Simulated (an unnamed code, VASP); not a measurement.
# PtS2 (2H PtS2 monolayer) in two plane-wave programs

Aim: how closely do two programs agree when they are given the same cell, functional and k mesh? Of the first pair: The structure shown is the start of the unnamed-code relaxation below; VASP solves that cell, so the two are compared at the walk's first step.

Main program and level: unnamed code; plane waves, with VASP 6.6.1 beside it; PBE.

### Step 1. The structure

The cell holds 3 atoms: 1 Pt and 2 S. Cell: a = 3.462 Å, b = 3.462 Å, c = 16.120 Å, α = 90.0°, β = 90.0°, γ = 120.0°. As first built, before any earlier steps moved the atoms or strained the cell (in the runner's words): own sheet built from covalent radii; start for a relaxation. Vacuum lies along c.

### Step 2. The unnamed code: relaxation, PBE

The unnamed code runs on its default PAW (the set named soft_2) files.

The two programs are compared at the cell with which this relaxation starts, whose forces are those of its first step.

File input.yaml:

```yaml
crystal:
  lattice:
    - [3.4620358779, 0.0, 0.0]
    - [-1.731017939, 2.9982110191, 0.0]
    - [0.0, 0.0, 16.12]
  atoms:
    - { symbol: Pt, position: [0.0, 0.0, 0.5] }
    - { symbol: S, position: [0.3333333333, 0.6666666667, 0.5874421008] }
    - { symbol: S, position: [0.3333333333, 0.6666666667, 0.4125578992] }
kpoints:
  mp_grid: { grid: [8, 8, 1] }
scf:
  occupations: { method: fermi_dirac, width: 0.05 }
  max_iter: 100
hamiltonian:
  xc: pbe
relax:
  adjacent_minimum: "off"
  f_tol: 0.01
  max_steps: 60
  cell: { fix: [c, alpha, beta] }
```

Launch:

```
> dft run input.yaml --threads 4 --pin off --max-ram 10240MiB --backend cpu --events-out ev --progress --plain --runs-dir out
```

Numbers of over 12 decimals in the logs are rounded to 6 here.

What it wrote:

```text
Engine: dft, aarch64-unknown-linux-gnu
Pseudopotentials: kind: paw
Pseudopotential: Pt, paw, valence charge 18, recommended cutoff 420 eV (normal), Pt.paw
Pseudopotential: S, paw, valence charge 6, recommended cutoff 420 eV (normal), S.paw
Functional definition: PBE
  parameter kappa = 0.804
  parameter beta = 0.066725
  exchange = pbe_x(kappa = kappa, mu = beta*pi^2/3)
  correlation = pbe_c(beta = beta)
Crystal: 3 atoms, lattice volume = 167.324 Å³
Basis set: ecut = 420 eV, 3239 PW (Γ), exchange–correlation on 48×48×216 points (8 copies of the dense FFT grid, shifted against one another)
Bands: 19, of which v1, the nominal top of the filled ones, is band 15 counted from 1 (14 counted from 0)
Symmetry: 12 space group operations
Space group: P-6m2 (ITA 187), of the structure as read, at distance tolerance 5.5e-5 Å
k-points: 10 of 64 (time reversal used)
Non-local potential: Pt, projectors of the file, l = 0: 3, l = 1: 2, l = 2: 2, l = 3: 1
Non-local potential: S, projectors of the file, l = 0: 2, l = 1: 2, l = 2: 2
PAW form: soft (Blöchl's): semilocal exchange-correlation on the pseudo side does not see the compensation charge
PAW one-centre angular grid: Pt, 590 points (default); XC on 64 Gauss nodes
PAW one-centre angular grid: S, 110 points (default); XC on 64 Gauss nodes
Initial density: superposition of atomic densities (neutral atoms: chi_scale 0, normalization atom), corrected by the library's trained network
Initial wavefunctions: pseudopotential atomic-orbital guess
Functional: x = pbe(κ = 0.804, μ = 0.219515), c = pbe(β = 0.066725)
SCF iter   1: F=—  HF=-14326.478053 eV  |F-HF|=—  |Δ(HF+E_count)|=         —  Δρ=6.80e-3  dr2=9.57e-2  ethr=1.77e-3  ⟨swp⟩=8.0  Hψ=1129  notcnv=0
preconditioner: auto → LDOS  [metal: Δε(μ)=0.084 eV  Ē_g=8.611 eV  σ=0.050 eV  W_gap=0.39  n_scr=10 (ndim 8)  ℏωp=13.5 eV  f_vac=0.620  D(μ)=2.19/eV (n_scr^D=6)  β→1.0]
SCF iter   2: F=—  HF=-14326.458695 eV  |F-HF|=—  |Δ(HF+E_count)|=   1.94e-2  Δρ=2.04e-3  dr2=4.18e-3  ethr=3.19e-4  ⟨swp⟩=3.2  Hψ=415  notcnv=0
SCF iter   3: F=—  HF=-14326.462546 eV  |F-HF|=—  |Δ(HF+E_count)|=   3.85e-3  Δρ=8.50e-4  dr2=1.58e-3  ethr=1.39e-5  ⟨swp⟩=2.0  Hψ=357  notcnv=0
SCF iter   4: F=—  HF=-14326.462508 eV  |F-HF|=—  |Δ(HF+E_count)|=   3.82e-5  Δρ=3.38e-4  dr2=2.38e-4  ethr=5.27e-6  ⟨swp⟩=2.1  Hψ=306  notcnv=0
SCF iter   5: F=—  HF=-14326.462466 eV  |F-HF|=—  |Δ(HF+E_count)|=   4.15e-5  Δρ=9.44e-5  dr2=1.88e-5  ethr=7.93e-7  ⟨swp⟩=2.2  Hψ=299  notcnv=0
SCF iter   6: F=—  HF=-14326.462349 eV  |F-HF|=—  |Δ(HF+E_count)|=   1.17e-4  Δρ=1.42e-5  dr2=5.35e-7  ethr=6.28e-8  ⟨swp⟩=2.6  Hψ=348  notcnv=0
SCF iter   7: F=-14326.462349 eV  HF=-14326.462349 eV  |F-HF|=3.99e-8  |Δ(HF+E_count)|=   6.77e-8  Δρ=3.00e-6  dr2=3.29e-8  ethr=3.33e-10  ⟨swp⟩=5.5  Hψ=769  notcnv=0
SCF 1 converged in 7 iterations: F = -14326.462349 eV  dr2 = 3.29e-8
  greatest PAW one-centre occupation: 1.000 electrons in one spin orbital (limit 2), on the Pt atom at site 0 (counted from 0), in its partial waves of l = 0
relax step   1: F+E_penalty+E_count = -14326.46234883 eV  Δ(F+E_penalty+E_count) = +0.000e0 eV  max|allowed force component| = 1.089e-1 eV/Å  Δτ_max = 0.0000 Å  P = +0.051 GPa  Ω = 167.324 Å³  fix = [c, alpha, beta]  reactions: c -0.298 GPa  (7 SCF iters, dr2 threshold 1.00e-7 eV, accepted)
[...]
relax step   2: F+E_penalty+E_count = -14326.46730185 eV  Δ(F+E_penalty+E_count) = -4.953e-3 eV  max|allowed force component| = 3.197e-2 eV/Å  Δτ_max = 0.0214 Å  P = +0.014 GPa  Ω = 169.643 Å³  energy of the carried Pulay correction = -1.381e-4 eV  fix = [c, alpha, beta]  reactions: c -0.087 GPa  (5 SCF iters, dr2 threshold 3.00e-7 eV, accepted)
[...]
relax step   3: F+E_penalty+E_count = -14326.46773296 eV  Δ(F+E_penalty+E_count) = -4.311e-4 eV  max|allowed force component| = 5.331e-5 eV/Å  Δτ_max = 0.0089 Å  P = +0.002 GPa  Ω = 170.607 Å³  energy of the carried Pulay correction = -1.949e-4 eV  fix = [c, alpha, beta]  reactions: c -0.003 GPa  (5 SCF iters, dr2 threshold 6.39e-8 eV, accepted)
[...]
relax step   4: F+E_penalty+E_count = -14326.46789550 eV  Δ(F+E_penalty+E_count) = -1.625e-4 eV  max|allowed force component| = 2.634e-5 eV/Å  Δτ_max = 0.0000 Å  P = +0.001 GPa  Ω = 170.607 Å³  fix = [c, alpha, beta]  reactions: c -0.000 GPa  stress off target by 1.81e-3 GPa on what of the cell is left free  SCF on the basis re-selected at this cell (its energy is not comparable with the rows above)  (5 SCF iters)
basis re-selected at this cell: Δ(F+E_penalty+E_count) = -1.625e-4 eV, ΔP = -0.000 GPa vs the last step (what re-selecting the basis moved, of the pressure what is left beyond the Pulay correction that the steps carried, after the strain that the cell walked since its last selection, with what the two solves' SCF thresholds leave and, on support functions, any second-order correction that the steps lacked; it is no m [...]
SCF converged after 5 iterations
Free energy (F): -14326.467895 eV
Harris-Foulkes:  -14326.467895 eV  (|F-HF|=1.42e-10)
Internal energy: -14326.451934 eV  (E = F + TS)
E sigma→0 (E₀):  -14326.459915 eV
Entropy (-TS):   -0.015962 eV (-5.321 meV/atom)
Fermi energy:    0.155334 eV
--- Per-component energies (eV) ---
  E_band       = -638.505508
  E_kinetic    = 846.835312
  E_local      = -15142.025309  (includes V_loc(G=0)·N_el)
  E_nonlocal   = 257.219210
  E_hartree    = 7086.006988
  E_xc         = -453.496095
  E_vxc        = -474.382412  (∫ρ·V_xc dr)
  E_paw        = -10654.314356  (= ΣΔE_a)
  E_vpaw       = -298.166882  (= ΣTr[D̂ρ^β])
  E_aug_tail   = 0.000206  (compensation charges beyond the density's cutoff)
  E_ewald      = 3733.322110
  E_smearing   = -0.015962  (= −TS)
  E_closure    = 0.000000  (closes the sum)
  Σ components = -14326.467895   (vs F -14326.467895, Δ=0.00e0)
--- Forces (eV/Å), atoms counted from 1 ---
  atom   1  Pt    -0.00000000     0.00000000     0.00000000
  atom   2  S      0.00000000    -0.00000000    -0.00002634
  atom   3  S      0.00000000    -0.00000000     0.00002634
  max |Σ_I F_I| component: 3.70e-17 eV/Å
--- Stress (GPa, compression-positive) ---
        0.001806       0.000000       0.000000
       -0.000000       0.001806       0.000000
        0.000000       0.000000      -0.000102
  P = ⅓ Tr σ = 0.0012 GPa (0.012 kbar)
--- Relaxed structure (3 steps of the walk, 3 accepted, 1 SCFs on fresh bases) ---
  F+E_penalty+E_count = -14326.46789550 eV   max|allowed force component| = 2.634e-5 eV/Å   (the final SCF, on the basis selected at the relaxed cell)
  cell:  # Å, volume = 170.6069 Å³
    - [3.495831, 2.9149267001110833e-11, 0.0]
    - [-1.747915, 3.027478, 0.0]
    - [0.0, 0.0, 16.12]
  atoms:
    - { symbol: Pt, position: [0, -2.8783559898885975e-17, 0.5] }
    - { symbol: S, position: [0.333333, 0.666667, 0.585568] }
    - { symbol: S, position: [0.333333, 0.666667, 0.414432] }
```

The job ended after 2.5 s (4 threads of Arm Neoverse V2, shared host; peak memory 0.39 GiB).

In the SCF lines HF is the Harris–Foulkes energy and dr2 the Hartree energy of the density residual, in eV; the loop may stop once dr2 is under the threshold and the program's other checks hold. Hψ counts applications of the Hamiltonian.

### Step 3. VASP: single point, PBE, start cell, pair 1

The same cell, functional, mesh and smearing now go to VASP, with its own data sets.

Lines of VASP's logs that name or quote its potential files are left out.

File INCAR:

```
SYSTEM = PtS2
PREC = Accurate
ENCUT = 400
EDIFF = 1E-06
NELM = 120
ISMEAR = -1
SIGMA = 0.05
LREAL = .FALSE.
ALGO = Normal
GGA = PE
NBANDS = 17
LASPH = .TRUE.
LORBIT = 11
LWAVE = .FALSE.
LCHARG = .FALSE.
ISIF = 2
GGA_COMPAT = .FALSE.
```

File POSCAR:

```
PtS2
1.0
    3.4620360000      0.0000000000      0.0000000000
   -1.7310180000      2.9982110000      0.0000000000
    0.0000000000      0.0000000000     16.1200000000
Pt S
1 2
Direct
    0.0000000000      0.0000000000      0.5000000000
    0.3333332777      0.6666665555      0.5874421216
    0.3333332777      0.6666665555      0.4125578784
```

File KPOINTS:

```
Automatic mesh
0
Gamma
8 8 1
0 0 0
```

The projector-augmented-wave data sets are Pt and S (PBE family, release 64).

Launch:

```
> mpirun -np 1 vasp_std
```

What it wrote:

```text
[banner, memory and clock lines left out]
running    1 mpi-ranks, on    1 nodes
 distrk:  each k-point on    1 cores,    1 groups
 distr:  one band on    1 cores,    1 groups

 POSCAR found type information on POSCAR PtS
 POSCAR found :  2 types and       3 ions
 LDA part: xc-table for (Slater+PW92), standard interpolation
 POSCAR, INCAR and KPOINTS ok, starting setup
 FFT: planning ... GRIDC
 FFT: planning ... GRID_SOFT
 FFT: planning ... GRID
 WAVECAR not read
 entering main loop
       N       E                     dE             d eps       ncg     rms          rms(c)
DAV:   1     0.140465499065E+03    0.14047E+03   -0.74093E+03   340   0.819E+02
DAV:   2    -0.229772710005E+01   -0.14276E+03   -0.13756E+03   458   0.183E+02
DAV:   3    -0.144913452486E+02   -0.12194E+02   -0.12016E+02   416   0.608E+01
DAV:   4    -0.147231099138E+02   -0.23176E+00   -0.23128E+00   470   0.967E+00
DAV:   5    -0.147280217841E+02   -0.49119E-02   -0.49090E-02   471   0.130E+00    0.181E+01
DAV:   6    -0.140869861464E+02    0.64104E+00   -0.82839E+00   419   0.232E+01    0.135E+01
DAV:   7    -0.137723614695E+02    0.31462E+00   -0.29730E+00   383   0.169E+01    0.529E+00
DAV:   8    -0.136715026562E+02    0.10086E+00   -0.30172E-01   380   0.455E+00    0.798E-01
DAV:   9    -0.136658068858E+02    0.56958E-02   -0.35947E-02   427   0.146E+00    0.267E-01
DAV:  10    -0.136660077748E+02   -0.20089E-03   -0.23917E-03   416   0.335E-01    0.171E-01
DAV:  11    -0.136660691577E+02   -0.61383E-04   -0.49716E-04   429   0.203E-01    0.117E-01
DAV:  12    -0.136660141387E+02    0.55019E-04   -0.18980E-04   432   0.109E-01    0.676E-02
DAV:  13    -0.136660046962E+02    0.94425E-05   -0.31713E-05   477   0.370E-02    0.286E-02
DAV:  14    -0.136660048805E+02   -0.18429E-06   -0.53978E-06   416   0.123E-02
   1 F= -.13666005E+02 E0= -.13657078E+02  d E =-.178544E-01
```

Hardware: 1 MPI rank of AMD EPYC 7R43 (Zen 3), shared host.

Parts of OUTCAR (step 3):

```text
ion  position               nearest neighbor table
   1  0.000  0.000  0.500-   2 2.45   3 2.45   2 2.45   3 2.45   2 2.45   3 2.45
   2  0.333  0.667  0.587-   1 2.45   1 2.45   1 2.45
   3  0.333  0.667  0.413-   1 2.45   1 2.45   1 2.45

  LATTYP: Found a hexagonal cell.
 ALAT       =     3.4620360000
 C/A-ratio  =     4.6562196349

 Subroutine GETGRP returns: Found 12 space group operations
 (whereof 12 operations were pure point group operations)

The static configuration has the point symmetry D_3h.

 Found     10 irreducible k-points:

   k-points           NKPTS =     10   k-points in BZ     NKDIM =     10   number of bands    NBANDS=     17

   dimension x,y,z NGX =    24 NGY =   24 NGZ =  108
   dimension x,y,z NGXF=    48 NGYF=   48 NGZF=  216

   ENCUT  =  400.0 eV  29.40 Ry    5.42 a.u.   5.65  5.65 26.29*2*pi/ulx,y,z

   NELECT =      22.0000    total number of electrons

 k-points in reciprocal lattice and weights: Automatic mesh
   0.00000000  0.00000000  0.00000000       0.016
   0.12500000  0.00000000  0.00000000       0.094
   0.25000000  0.00000000  0.00000000       0.094
   0.37500000  0.00000000  0.00000000       0.094
   0.50000000  0.00000000  0.00000000       0.047
   0.12500000  0.12500000  0.00000000       0.094
   0.25000000  0.12500000  0.00000000       0.188
   0.37500000  0.12500000  0.00000000       0.188
   0.25000000  0.25000000  0.00000000       0.094
   0.37500000  0.25000000  0.00000000       0.094

 average (electrostatic) potential at core
       1 -76.0057       2 -93.7799       3 -93.7799

 E-fermi :  -1.1581

 k-point     1 :       0.0000    0.0000    0.0000
  band No.  band energies     occupation
    ...
      5      -6.4920      2.00000
      6      -5.7816      2.00000
      7      -5.7816      2.00000
      8      -3.6166      2.00000
      9      -2.8962      2.00000
     10      -0.8509      0.00428
     11      -0.8508      0.00428
     12      -0.4726      0.00000
     13      -0.4726      0.00000
     14       1.9734      0.00000
    ...

 k-point     2 :       0.1250    0.0000    0.0000
  band No.  band energies     occupation
    ...
      6      -5.9363      2.00000
      7      -5.9256      2.00000
      8      -3.8267      2.00000
      9      -2.7593      2.00000
     10      -1.2218      1.56250
     11      -0.9795      0.05468
     12      -0.7856      0.00116
     13      -0.6617      0.00010
     14       2.7425      0.00000
     15       3.7065      0.00000
    ...

 k-point     3 :       0.2500    0.0000    0.0000
  band No.  band energies     occupation
    ...
      8      -4.3771      2.00000
      9      -3.0744      2.00000
     10      -1.7259      1.99998
     11      -1.5108      1.99827
     12      -1.1415      0.83547
     13      -0.2652      0.00000
     14       3.6816      0.00000
     15       4.2374      0.00000
     16       4.6990      0.00000
     17       5.3535      0.00000

  Total        0.1041457      0.1041457     -0.4425599      0.0000000     -0.0000000     -0.0000000
  in kB        0.9972254      0.9972253     -4.2376380      0.0000000     -0.0000000     -0.0000000
  external PRESSURE =      -0.7477291 kB  Pullay stress =       0.0000000 kB

  energy-cutoff  :      400.00
  volume of cell :      167.32
      direct lattice vectors                 reciprocal lattice vectors
     3.462036000  0.000000000  0.000000000     0.288847372  0.166766115  0.000000000
    -1.731018000  2.998211000  0.000000000     0.000000000  0.333532230  0.000000000
     0.000000000  0.000000000 16.120000000     0.000000000  0.000000000  0.062034739

 POSITION                                       TOTAL-FORCE (eV/Angst)
 -----------------------------------------------------------------------------------
      0.00000      0.00000      8.06000        -0.000000     -0.000000      0.000000
     -0.00000      1.99881      9.46957         0.000000     -0.000000     -0.151059
     -0.00000      1.99881      6.65043        -0.000000      0.000000      0.151059
 -----------------------------------------------------------------------------------
    total drift:                                0.000000      0.000343      0.000000

  FREE ENERGIE OF THE ION-ELECTRON SYSTEM (eV)
  ---------------------------------------------------
  free  energy   TOTEN  =       -13.6660048805 eV

  energy  without entropy=      -13.6481505040  energy(sigma->0) =      -13.65707769

 total charge
# of ion       s       p       d       tot
------------------------------------------
    1        0.633   0.671   8.011   9.316
    2        1.378   2.193   0.000   3.572
    3        1.378   2.193   0.000   3.572
--------------------------------------------------
tot          3.390   5.058   8.011  16.459

[... 3 further parts left out ...]
```

### Step 4. Comparison

Known differences besides the potentials themselves: the data sets hold 30 valence electrons in the unnamed code (on its default PAW (the set named soft_2) files) and 22 in VASP; the cutoff is 420 eV in the unnamed code and 400 eV in VASP. Total energies have different zeros and are not compared.

Forces (eV/Å; atoms numbered as in POSCAR):

```
atom       unnamed x, y, z          VASP x, y, z
 Pt1   0.000, 0.000, 0.000   0.000, 0.000, 0.000
  S2  0.000, 0.000, -0.109  0.000, 0.000, -0.151
  S3   0.000, 0.000, 0.109   0.000, 0.000, 0.151
```

The forces differ by 20 meV/Å r.m.s., which is 27.9 % of the r.m.s. force of 0.071 eV/Å (both taken over all components). Where the cell holds vacuum, a pressure given here is an average over it and none of the material.

### Step 5. Other set-ups

Further runs change the set-up of one program: the unnamed code's method, potentials or start, or VASP's data sets, cutoff or form of LDA. The table gives that difference for each run.

```
                                                          run  r.m.s. force difference (meV/Å)
                                                     as above                               20
VASP with the data sets Pt_sv_GW and S and a cutoff of 430 eV                              8.1
```

### Step 6. The unnamed code: relaxation, PBE

This run makes the geometry at which the two programs are then compared.

The structure compared here is the end of the unnamed-code relaxation.

This is the run of step 2 again, met here at its other cell.

### Step 7. VASP: single point, PBE, cell relaxed in part, pair 2

The same cell, functional, mesh and smearing now go to VASP, with its own data sets.

INCAR: that of step 3 with these lines changed.

```diff
@@ -2,3 +2,3 @@
 PREC = Accurate
-ENCUT = 400
+ENCUT = 500
 EDIFF = 1E-06
```

File POSCAR:

```
PtS2
1.0
    3.4958309990      0.0000000000      0.0000000000
   -1.7479154995      3.0274784525      0.0000000000
    0.0000000000      0.0000000000     16.1200000000
Pt S
1 2
Direct
    0.0000000000      0.0000000000      0.5000000000
    0.3333333333      0.6666666667      0.5855679229
    0.3333333333      0.6666666667      0.4144320771
```

KPOINTS is that of step 3.

Launch:

```
> mpirun -np 1 vasp_std
```

What it wrote:

```text
[... set-up lines as in an earlier step ...]
 entering main loop
       N       E                     dE             d eps       ncg     rms          rms(c)
DAV:   1     0.142338160522E+03    0.14234E+03   -0.80322E+03   340   0.963E+02
DAV:   2    -0.204707718867E+01   -0.14439E+03   -0.13947E+03   451   0.191E+02
DAV:   3    -0.144238620122E+02   -0.12377E+02   -0.12075E+02   395   0.619E+01
DAV:   4    -0.147090116631E+02   -0.28515E+00   -0.28461E+00   470   0.104E+01
[...]
DAV:  12    -0.136723994674E+02    0.37888E-04   -0.14809E-04   450   0.941E-02    0.458E-02
DAV:  13    -0.136723946513E+02    0.48161E-05   -0.23787E-05   469   0.311E-02    0.171E-02
DAV:  14    -0.136723956499E+02   -0.99862E-06   -0.17717E-06   320   0.715E-03
   1 F= -.13672396E+02 E0= -.13664540E+02  d E =-.157110E-01
```

OUTCAR, selected parts (step 7):

```text
  Total       -0.1303416     -0.1303416     -0.1388470      0.0000000      0.0000000     -0.0000000
  in kB       -1.2240438     -1.2240438     -1.3039184      0.0000000      0.0000000     -0.0000000
  external PRESSURE =      -1.2506687 kB  Pullay stress =       0.0000000 kB

 POSITION                                       TOTAL-FORCE (eV/Angst)
 -----------------------------------------------------------------------------------
      0.00000      0.00000      8.06000         0.000000     -0.000000      0.000000
     -0.00000      2.01832      9.43935        -0.000000      0.000000     -0.044893
     -0.00000      2.01832      6.68065         0.000000     -0.000000      0.044893
 -----------------------------------------------------------------------------------
    total drift:                                0.000000     -0.000000     -0.000000

  FREE ENERGIE OF THE ION-ELECTRON SYSTEM (eV)
  ---------------------------------------------------
  free  energy   TOTEN  =       -13.6723956499 eV

  energy  without entropy=      -13.6566846375  energy(sigma->0) =      -13.66454014

[... 1 part as in an earlier step ...]

[... 2 further parts left out ...]
[key lines of the parts left out:]
E-fermi :  -1.1984
```

### Step 8. Side by side

What differs besides the data sets and the points named for the pairs above, as far as they apply: the data sets hold 30 valence electrons in the unnamed code (on its default PAW (the set named soft_2) files) and 22 in VASP; the cutoff is 420 eV in the unnamed code and 500 eV in VASP; the unnamed code's pressure holds a Pulay correction, VASP's none. Total energies have different zeros and are not compared.

The two programs side by side:

```
      quantity  unnamed  VASP  difference
pressure (GPa)    0.00  -0.13       +0.13
```

Forces (eV/Å; atoms numbered as in POSCAR):

```
atom      unnamed x, y, z          VASP x, y, z
 Pt1  0.000, 0.000, 0.000   0.000, 0.000, 0.000
  S2  0.000, 0.000, 0.000  0.000, 0.000, -0.045
  S3  0.000, 0.000, 0.000   0.000, 0.000, 0.045
```

The forces differ by 21 meV/Å r.m.s., where the r.m.s. force is 0.000 eV/Å in the unnamed code and 0.021 eV/Å in VASP: the atoms lie near their places of rest in the unnamed code, so a percentage would say little (all taken over all components). Where the cell holds vacuum, a pressure given here is an average over it and none of the material.

(Continued in part 2 of 2.)

[Lines on the potential files, build, host, timing and source positions are cut from VASP's logs without a mark.]

[Logs are printed without paths, hosts, clocks, repeated set-up lines and the standing remarks that a program may print on its own settings, such as how far it seeks lower states.]

[Hosts, paths, dates, database ids (printed as entryN), source tags and the programs' standing remarks are cut or masked in the printed files.]

[VASP runs that did not converge can be left out without a line of their own.]
